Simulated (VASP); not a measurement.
# K2LiAlF5 (a cell with a defect) in VASP: single point with PBE

Aim: the single point of K2LiAlF5 (a cell with a defect) with PBE.

All numbers are computed with VASP 6.6.1; they aren't measurements. Logs are shortened: lines on timing, memory, paths and dates and some standing lists are left out, and cuts for length are marked.

## 1. The crystal as given

The cell holds a defect, 9 atoms: a = 5.640 Å, b = 5.423 Å, c = 5.336 Å, α = 59.64°, β = 58.80°, γ = 60.89°.

The cell was built by a generator and needn't be a form met in nature.

## 2. Single point, PBE

INCAR

```
SYSTEM = K2LiAlF5
  ALGO = Normal
  EDIFF = 1E-7
  ENCUT = 520
  GGA = PE
  ISIF = 2
  ISMEAR = 0
  LASPH = .TRUE.
  LCHARG = .TRUE.
  LELF = .TRUE.
  LREAL = .FALSE.
  LVHAR = .TRUE.
  LWAVE = .FALSE.
  NBANDS = 40
  NELM = 100
  PREC = Accurate
  SIGMA = 0.1
```

KPOINTS

```
k-points
0
G
  3 3 4
  0 0 0
```

POSCAR

```
K2LiAlF5
1.0
   -0.0852390000      4.0326030000      3.9425610000
    3.8179240000      0.0059520000      3.8513700000
    3.7103230000      3.8338110000      0.1135540000
K Li Al F
2 1 1 5
Direct
    0.2560955967      0.2280052515      0.2156762661
    0.7311033725      0.7622303026      0.7287056018
    0.5371439121      0.4327679282      0.5640747585
    0.9385182747      0.0373799982      1.0357649097
    0.7699628956      0.2800901757      0.2509503521
    0.3110100988      0.7864064096      0.6776833943
    0.7625071651      0.2889843671      0.7743123705
    0.2357707624      0.2415089025      0.7421160446
    0.7944472053      0.7410021122      0.2039569431
```

Potentials or basis: VASP PAW PBE potentials, release 64 (K_sv, Li_sv, Al, F).

The run is started by

```
$ cat potpaw_PBE.64/K_sv/POTCAR potpaw_PBE.64/Li_sv/POTCAR potpaw_PBE.64/Al/POTCAR potpaw_PBE.64/F/POTCAR > POTCAR
$ mpirun -np 1 vasp_std > vasp.out
```

OUTCAR:

```text
SYSTEM = K2LiAlF5
   EDIFF = 1E-7
   ENCUT = 520
   GGA = PE
   ISIF = 2
   ISMEAR = 0
   LASPH = .TRUE.
   LREAL = .FALSE.
   NELM = 100
   PREC = Accurate

 ion  position               nearest neighbor table
   1  0.256  0.228  0.216-   6 2.45   5 2.53   8 2.55   7 2.64   9 2.73   8 2.79   3 2.82   4 3.13
                             4 3.18   4 3.54   2 3.63
   2  0.731  0.762  0.729-   7 2.38   6 2.46   9 2.68   5 2.69   9 2.69   5 2.71   8 2.74   4 2.98
                             3 3.01   3 3.11   4 3.24   4 3.53   1 3.63
   3  0.537  0.433  0.564-   7 1.76   5 1.81   6 1.91   8 1.98   9 2.19   1 2.82   2 3.01   2 3.11

   4  0.939  0.037  0.036-   7 1.73   9 1.76   5 1.77   8 1.96   6 2.37   2 2.98   1 3.13   1 3.18
                             2 3.24   2 3.53   1 3.54
   5  0.770  0.280  0.251-   4 1.77   3 1.81   1 2.53   2 2.69   2 2.71
   6  0.311  0.786  0.678-   3 1.91   4 2.37   1 2.45   2 2.46
   7  0.763  0.289  0.774-   4 1.73   3 1.76   2 2.38   1 2.64
   8  0.236  0.242  0.742-   4 1.96   3 1.98   1 2.55   2 2.74   1 2.79
   9  0.794  0.741  0.204-   4 1.76   3 2.19   2 2.68   2 2.69   1 2.73

  LATTYP: Found a triclinic cell.
 ALAT       =     5.6402960810
 B/A-ratio  =     1.3945176429
 C/A-ratio  =     0.9614858070
 COS(alpha) =     0.0023229536
 COS(beta)  =     0.4865626369
 COS(gamma) =     0.7330717553

  Lattice vectors:

 A1 = (   0.0852390000,  -4.0326030000,  -3.9425610000)
 A2 = (   0.1928400000,  -7.8604620000,  -0.2047450000)
 A3 = (  -3.8179240000,  -0.0059520000,  -3.8513700000)

Analysis of symmetry for initial positions (statically):
=====================================================================
 Subroutine PRICEL returns:
 Original cell was already a primitive cell.

 Routine SETGRP: Setting up the symmetry group for a
 triclinic supercell.

 Subroutine GETGRP returns: Found  1 space group operations
 (whereof  1 operations were pure point group operations)
 out of a pool of  2 trial point group operations.

The static configuration has the point symmetry C_1 .

Analysis of symmetry for dynamics (positions and initial velocities):
=====================================================================
 Subroutine PRICEL returns:
 Original cell was already a primitive cell.

 Routine SETGRP: Setting up the symmetry group for a
 triclinic supercell.

[... 118 lines left out ...]
   ISIF   =      2    stress and relaxation
   ISYM   =      2    0-nonsym 1-usesym 2-fastsym
   POTIM  = 0.5000    time-step for ionic-motion
   TEBEG  =    0.0;   TEEND  =   0.0 temperature during run
   PSTRESS=    0.0 pullay stress
   NELECT =      59.0000    total number of electrons
   NUPDOWN=      -1.0000    fix difference up-down
   EMIN   =  10.00;   EMAX   =-10.00  energy-range for DOS
   EFERMI =   0.00;   METHOD = LEGACY
   ISMEAR =     0;   SIGMA  =   0.10  broadening in eV -4-tet -1-fermi 0-gaus
   EFERMI_NEDOS =   21; number of points for ismear=-14 and -15
   IALGO  =     38    algorithm
   IMIX   =      4    mixing-type and parameters
     AMIX     =   0.40;   BMIX     =  1.00
     AMIX_MAG =   1.60;   BMIX_MAG =  1.00
  volume/ion in A,a.u.               =      12.75        86.05
  Fermi-wavevector in a.u.,A,eV,Ry     =   1.311495  2.478365 23.402267  1.720018
  Thomas-Fermi vector in A             =   2.441952
   LORBIT       =      0    0 simple, 1 ext, 2 COOP (PROOUT), +10 PAW based schemes
   GGA     = PE    functional components
   LHFCALC =     F    Hartree Fock is set to
   AEXX    =    0.0000 exact exchange contribution
   IVDW    =     0    specifies the selected vdW correction
   LEPSILON=     F    determine dielectric tensor
   LRPA    =     F    only Hartree local field effects (RPA)
 non-spin polarized calculation
 Gauss-broadening in eV      SIGMA  =   0.10
  energy-cutoff  :      520.00
  volume of cell :      114.76
 maximum number of plane-waves:      3106
 NGX is ok and might be reduce to    42
   NGX = 21   NGY = 21   NGZ = 19

 number of electron      59.0000009 magnetization

 Free energy of the ion-electron system (eV)
  ---------------------------------------------------
  ext. energy  EPLUGINS =         0.00000000
  ---------------------------------------------------
  free energy    TOTEN  =       -40.02483232 eV

  energy without entropy =      -40.01476554  energy(sigma->0) =      -40.01979893

 E-fermi :   4.8055     XC(G=0):  -9.6196

 val. band max:        4.7324430741   @ k =   0.3333   0.3333   0.0000
 cond. band min:       4.8509704774   @ k =   0.0000   0.0000   0.5000
 fundamental gap:      0.1185274033
 Fermi energy:         4.8054536114

 k-point     1 :       0.0000    0.0000    0.0000
  band No.  band energies     occupation
      1     -42.3598      2.00000
      2     -26.7987      2.00000
      3     -26.6772      2.00000
      4     -22.8928      2.00000
      5     -22.3383      2.00000
      6     -21.7947      2.00000
[... 806 lines left out ...]
     39      11.6772      0.00000
     40      11.9197      0.00000

------------------------ aborting loop because EDIFF is reached ----------------------------------------

  FORCE on cell =-STRESS in cart. coord.  units (eV):
  Direction    XX          YY          ZZ          XY          YZ          ZX
  --------------------------------------------------------------------------------------
  -------------------------------------------------------------------------------------
  Total        7.7516672      9.2596965      7.5730320      1.7064712     -0.1685280      1.0261111
  in kB      108.2252809    129.2797055    105.7312578     23.8249814     -2.3529119     14.3261007
  external PRESSURE =     114.4120814 kB  Pullay stress =       0.0000000 kB

 VOLUME and BASIS-vectors are now :
 -----------------------------------------------------------------------------
  energy-cutoff  :      520.00
  volume of cell :      114.76
      direct lattice vectors                 reciprocal lattice vectors
    -0.085239000  4.032603000  3.942561000    -0.128661640  0.120745197  0.127357717
     3.817924000  0.005952000  3.851370000     0.127723712 -0.127555865  0.133230457
     3.710323000  3.833811000  0.113554000     0.135134754  0.134028978 -0.134168350

 POSITION                                       TOTAL-FORCE (eV/Angst)
 -----------------------------------------------------------------------------------
      1.64891      1.86095      1.91230         0.785796      0.265825      0.293127
      5.55155      5.74651      5.90080         0.754676      0.576426      0.366553
      3.69939      4.33122      3.84852         0.548168     -1.219070      0.172697
      0.19542      3.92201      3.84819        -2.441365      1.727726      1.952881
      1.93484      4.06872      4.14285        -0.146612     -0.400262     -0.879398
      5.49035      3.85697      4.33187         0.299845     -0.246526     -1.359952
      3.91127      6.04518      4.20714        -0.752133     -0.215042     -1.029432
      3.65546      3.79734      1.94395         0.525529      0.082437      0.125191
      3.51812      3.99003      6.00919         0.426095     -0.571516      0.358335
 -----------------------------------------------------------------------------------
    total drift:                               -0.000792     -0.001135      0.000043

  FREE ENERGIE OF THE ION-ELECTRON SYSTEM (eV)
  ---------------------------------------------------
  free  energy   TOTEN  =       -40.0248323157 eV

  energy  without entropy=      -40.0147655449  energy(sigma->0) =      -40.01979893
```

stdout:

```text
POSCAR found type information on POSCAR K LiAlF
 POSCAR found :  4 types and       9 ions
 scaLAPACK will be used
 LDA part: xc-table for (Slater+PW92), standard interpolation
 POSCAR, INCAR and KPOINTS ok, starting setup
 FFT: planning ... GRIDC
 FFT: planning ... GRID_SOFT
 FFT: planning ... GRID
 WAVECAR not read
 entering main loop
```

It took 87 s on 1 thread of Intel Xeon Platinum 8488C (Sapphire Rapids), shared host; peak memory 0.28 GiB.

Results:

| Quantity | Value |
| --- | --- |
| Free energy | -40.0248 eV |
| Largest force | 3.572 eV/Å |
| Band gap on the k mesh | none (metal or under the smearing width) |

Forces in eV/Å, atoms in the order of the input:
```
K    0.786  0.266  0.293
K    0.755  0.576  0.367
Li   0.548 -1.219  0.173
Al  -2.441  1.728  1.953
F   -0.147 -0.400 -0.879
F    0.300 -0.247 -1.360
F   -0.752 -0.215 -1.029
F    0.526  0.082  0.125
F    0.426 -0.572  0.358
```

Caveat: the k mesh is coarse (spacing up to 0.47 Å⁻¹), so the values aren't converged; the cutoff is under 1.25 times the usual one of these potentials, so pressure, stress and relaxed cells hold a basis-set (Pulay) error; an odd number of electrons without spin polarisation forces a metal; a magnetic or distorted state may lie lower.
